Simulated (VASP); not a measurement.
Si at a quarter monolayer on a four-layer 2×2 slab of Mo (bcc) (110), all atoms relaxed. The numbers are results of PBE GGA, VASP's PBE PAW potentials (set 64) (plane waves; VASP), not measurements. Run with PREC = Normal, EDIFF = 1E-5, 400 eV cut-off, 5×6×1 Γ-centred mesh, first-order Methfessel-Paxton smearing of 0.10 eV, potentials Mo Si.

Question: Starting from the sites hollow, ontop, which ends lowest, and with what geometry?

Answer: The start at hollow.
```csv
starting site,energy above the best site (eV),Mo neighbours at the end,shortest bond to Mo (Å),height above the top layer (Å),change of the top face's work function (eV)
hollow,0.00,4,2.44,1.77,+0.40
ontop,1.56,1,2.34,2.28,+0.39
```

Symmetry kept the on-top Si straight above its Mo atom, with no sideways force to move it off, so that row may be a saddle point rather than a stable site.

Runs of the series that failed, ran out of time, didn't relax or are held back are left out.
